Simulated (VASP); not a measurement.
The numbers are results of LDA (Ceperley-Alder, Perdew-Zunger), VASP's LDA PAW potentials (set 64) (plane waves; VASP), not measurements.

VASP ran on this input.

### POSCAR
```
Sn
1
    0.0000000000     3.2382600560     3.2382600560
    3.2382600560     0.0000000000     3.2382600560
    3.2382600560     3.2382600560     0.0000000000
Sn
2
Direct
  0.0000000000   0.0000000000   0.0000000000
  0.2500000000   0.2500000000   0.2500000000
```

KPOINTS:
```
Automatic
0
G
 9 9 9
```

### INCAR
```
SYSTEM=Sn
PREC=Accurate; ENCUT=400; LREAL=F
LASPH=T
EDIFF=1E-8; NELM=100; ALGO=Normal
LMAXMIX=4
ISMEAR=1; SIGMA=0.1
IBRION=1; NSW=30; ISIF=2
EDIFFG=-0.001
LWAVE=F; LCHARG=F
```

POTCAR, in this order: Sn_d (LDA.64 set). Program: vasp_std.

Output

OSZICAR:
```
       N       E                     dE             d eps       ncg     rms          rms(c)
DAV:   1     0.195270365736E+03    0.19527E+03   -0.13221E+04  1268   0.191E+03
DAV:   2     0.997497291965E+01   -0.18530E+03   -0.18326E+03  1262   0.408E+02
DAV:   3    -0.846550544018E+01   -0.18440E+02   -0.18327E+02  1402   0.140E+02
DAV:   4    -0.904359789547E+01   -0.57809E+00   -0.57753E+00  1382   0.280E+01
DAV:   5    -0.906694982101E+01   -0.23352E-01   -0.23352E-01  1738   0.513E+00    0.335E+00
DAV:   6    -0.898033848778E+01    0.86611E-01   -0.43667E-02  1408   0.258E+00    0.190E+00
DAV:   7    -0.893668038094E+01    0.43658E-01   -0.76340E-02  1286   0.253E+00    0.150E-01
DAV:   8    -0.893721804155E+01   -0.53766E-03   -0.47705E-03  1408   0.854E-01    0.664E-02
DAV:   9    -0.893732109217E+01   -0.10305E-03   -0.18136E-04  1618   0.111E-01    0.232E-02
DAV:  10    -0.893731619751E+01    0.48947E-05   -0.27878E-05  1614   0.640E-02    0.591E-03
DAV:  11    -0.893731668528E+01   -0.48777E-06   -0.13827E-06  1372   0.879E-03    0.194E-03
DAV:  12    -0.893731660283E+01    0.82451E-07   -0.26859E-07  1630   0.439E-03    0.815E-04
DAV:  13    -0.893731660131E+01    0.15216E-08   -0.69467E-09   760   0.106E-03
   1 F= -.89373166E+01 E0= -.89372873E+01  d E =-.893732E+01
```

### OUTCAR
```
------------------------ aborting loop because EDIFF is reached ----------------------------------------
  FORCE on cell =-STRESS in cart. coord.  units (eV):
  Direction    XX          YY          ZZ          XY          YZ          ZX
  --------------------------------------------------------------------------------------
  Total       -0.0349255     -0.0349255     -0.0349255      0.0000000      0.0000000     -0.0000000
  in kB       -0.8239251     -0.8239251     -0.8239251      0.0000000      0.0000000     -0.0000000
  external PRESSURE =      -0.8239251 kB  Pullay stress =       0.0000000 kB
  volume of cell :       67.91
      direct lattice vectors                 reciprocal lattice vectors
     0.000000000  3.238260056  3.238260056    -0.154403906  0.154403906  0.154403906
     3.238260056  0.000000000  3.238260056     0.154403906 -0.154403906  0.154403906
     3.238260056  3.238260056  0.000000000     0.154403906  0.154403906 -0.154403906
 POSITION                                       TOTAL-FORCE (eV/Angst)
 -----------------------------------------------------------------------------------
      0.00000      0.00000      0.00000         0.000000      0.000000      0.000000
      1.61913      1.61913      1.61913        -0.000000     -0.000000     -0.000000
 -----------------------------------------------------------------------------------
    total drift:                                0.000000      0.000000      0.000000
  FREE ENERGIE OF THE ION-ELECTRON SYSTEM (eV)
  ---------------------------------------------------
  free  energy   TOTEN  =        -8.9373166013 eV

  energy  without entropy=       -8.9372286490  energy(sigma->0) =       -8.93728728

 reached required accuracy - stopping structural energy minimisation
```
(Selected blocks of OUTCAR.)

OUTCAR:
```
 val. band max:        5.2824756625   @ k =   0.1111   0.0000   0.0000

 cond. band min:       5.3625317655   @ k =   0.4444   0.0000   0.0000


 Fermi energy:         5.3466052769

 k-point     1 :       0.0000    0.0000    0.0000
  band No.  band energies     occupation
      1     -16.1929      2.00000
      2     -16.1929      2.00000
      3     -16.1929      2.00000
      4     -16.1306      2.00000
      5     -16.1306      2.00000
      6     -15.8133      2.00000
      7     -15.8133      2.00000
      8     -15.8133      2.00000
      9     -15.8028      2.00000
     10     -15.8028      2.00000
     11      -5.2558      2.00000
     12       4.6785      2.00000
     13       5.5188     -0.03517
     14       5.5188     -0.03517
     15       5.5188     -0.03517
     16       7.5797      0.00000
     17       7.5797      0.00000
     18       7.5797      0.00000

 k-point     2 :       0.1111    0.0000    0.0000
  band No.  band energies     occupation
      1     -16.2021      2.00000
      2     -16.2021      2.00000
      3     -16.1899      2.00000
      4     -16.1178      2.00000
      5     -16.1178      2.00000
      6     -15.8326      2.00000
      7     -15.8326      2.00000
      8     -15.8172      2.00000
      9     -15.7858      2.00000
     10     -15.7858      2.00000
     11      -5.1357      2.00000
     12       3.4117      2.00000
     13       5.2825      1.87537
     14       5.2825      1.87537
     15       5.9650     -0.00000
     16       7.8818      0.00000
     17       7.8818      0.00000
     18       8.1044      0.00000

 k-point     3 :       0.2222    0.0000    0.0000
  band No.  band energies     occupation
      1     -16.2162      2.00000
      2     -16.2162      2.00000
      3     -16.1819      2.00000
      4     -16.0950      2.00000
      5     -16.0950      2.00000
      6     -15.8535      2.00000
      7     -15.8535      2.00000
      8     -15.8274      2.00000
      9     -15.7698      2.00000
...
```

The "val. band max" and "cond. band min" lines don't show a gap here. They are the nearest levels below and above the Fermi energy on the mesh. Bands 13 and 14 rise to 5.5188 eV at Γ, above that conduction band minimum, so the run is metallic.

Unless said otherwise, spin-orbit coupling is left out, though it shifts the bands of the heavy elements here.

The compound is Sn in the diamond structure, grey tin, stable below 13 °C. It was relaxed first. The start is the result of an earlier pass.
